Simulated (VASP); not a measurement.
Input:

```yaml
crystal:
  lattice:
    - [1.82823, -3.16658, 0.00000]
    - [1.82823, 3.16658, 0.00000]
    - [0.00000, 0.00000, 11.69924]
  atoms:
    - { symbol: La, position: [0.00000, 0.00000, 0.50000] }
    - { symbol: La, position: [0.00000, 0.00000, 0.00000] }
    - { symbol: La, position: [0.33333, 0.66667, 0.25000] }
    - { symbol: La, position: [0.66667, 0.33333, 0.75000] }
```

The numbers are results of PBEsol GGA, VASP's PBE PAW potentials (set 64) (plane waves; VASP), not measurements. Run with 480 eV cut-off, 18×18×4 Γ-centred mesh, first-order Methfessel-Paxton smearing of 0.10 eV, potentials La.

Each row applies one change to this cell, which was relaxed at other settings and keeps the small stress of the first row; at a fixed cut-off the stress holds a Pulay part, so it need not integrate to ΔE exactly. Stress is in GPa, positive when the cell is compressed.

```json
[
 {"change": "none", "ΔE (meV/atom)": "0.0", "σxx": "0.08", "σyy": "0.08", "σzz": "0.25", "largest shear component, with its sign (GPa)": "0.00", "largest force (eV/Å)": "0.000"},
 {"change": "isotropic strain of +0.5 %", "ΔE (meV/atom)": "0.1", "σxx": "-0.31", "σyy": "-0.31", "σzz": "-0.16", "largest shear component, with its sign (GPa)": "0.00", "largest force (eV/Å)": "0.000"},
 {"change": "isotropic strain of -0.5 %", "ΔE (meV/atom)": "1.1", "σxx": "0.48", "σyy": "0.48", "σzz": "0.68", "largest shear component, with its sign (GPa)": "0.00", "largest force (eV/Å)": "0.000"},
 {"change": "isotropic strain of +1.0 %", "ΔE (meV/atom)": "1.5", "σxx": "-0.68", "σyy": "-0.68", "σzz": "-0.55", "largest shear component, with its sign (GPa)": "0.00", "largest force (eV/Å)": "0.000"},
 {"change": "isotropic strain of -1.0 %", "ΔE (meV/atom)": "3.5", "σxx": "0.90", "σyy": "0.90", "σzz": "1.14", "largest shear component, with its sign (GPa)": "0.00", "largest force (eV/Å)": "0.000"},
 {"change": "isotropic strain of +1.5 %", "ΔE (meV/atom)": "[?]", "σxx": "[?]", "σyy": "[?]", "σzz": "[?]", "largest shear component, with its sign (GPa)": "[?]", "largest force (eV/Å)": "[?]"},
 {"change": "isotropic strain of -1.5 %", "ΔE (meV/atom)": "7.3", "σxx": "1.34", "σyy": "1.34", "σzz": "1.61", "largest shear component, with its sign (GPa)": "0.00", "largest force (eV/Å)": "0.000"},
 {"change": "isotropic strain of +2.0 %", "ΔE (meV/atom)": "7.8", "σxx": "-1.38", "σyy": "-1.38", "σzz": "-1.28", "largest shear component, with its sign (GPa)": "0.00", "largest force (eV/Å)": "0.000"},
 {"change": "isotropic strain of -2.0 %", "ΔE (meV/atom)": "12.4", "σxx": "1.81", "σyy": "1.81", "σzz": "2.12", "largest shear component, with its sign (GPa)": "0.00", "largest force (eV/Å)": "0.000"},
 {"change": "isotropic strain of +2.5 %", "ΔE (meV/atom)": "12.8", "σxx": "-1.71", "σyy": "-1.71", "σzz": "-1.62", "largest shear component, with its sign (GPa)": "0.00", "largest force (eV/Å)": "0.000"},
 {"change": "isotropic strain of -2.5 %", "ΔE (meV/atom)": "19.0", "σxx": "2.30", "σyy": "2.30", "σzz": "2.64", "largest shear component, with its sign (GPa)": "0.00", "largest force (eV/Å)": "0.000"},
 {"change": "isotropic strain of +3.0 %", "ΔE (meV/atom)": "18.8", "σxx": "-2.03", "σyy": "-2.03", "σzz": "-1.95", "largest shear component, with its sign (GPa)": "0.00", "largest force (eV/Å)": "0.000"},
 {"change": "isotropic strain of -3.0 %", "ΔE (meV/atom)": "[?]", "σxx": "[?]", "σyy": "[?]", "σzz": "[?]", "largest shear component, with its sign (GPa)": "[?]", "largest force (eV/Å)": "[?]"}
]
```

Task: What belongs in the gaps?

Result: 
- isotropic strain of -3.0 %, ΔE (meV/atom): 27.1
- isotropic strain of -3.0 %, σxx: 2.83
- isotropic strain of -3.0 %, σyy: 2.83
- isotropic strain of -3.0 %, σzz: 3.20
- isotropic strain of -3.0 %, largest shear component, with its sign (GPa): 0.00
- isotropic strain of -3.0 %, largest force (eV/Å): 0.000
- isotropic strain of +1.5 %, ΔE (meV/atom): 4.1
- isotropic strain of +1.5 %, σxx: -1.03
- isotropic strain of +1.5 %, σyy: -1.03
- isotropic strain of +1.5 %, σzz: -0.92
- isotropic strain of +1.5 %, largest shear component, with its sign (GPa): 0.00
- isotropic strain of +1.5 %, largest force (eV/Å): 0.000

Failed runs are left out, and for metals the shear rows, which the mesh's noise covers.

The compound is La in the dhcp structure.
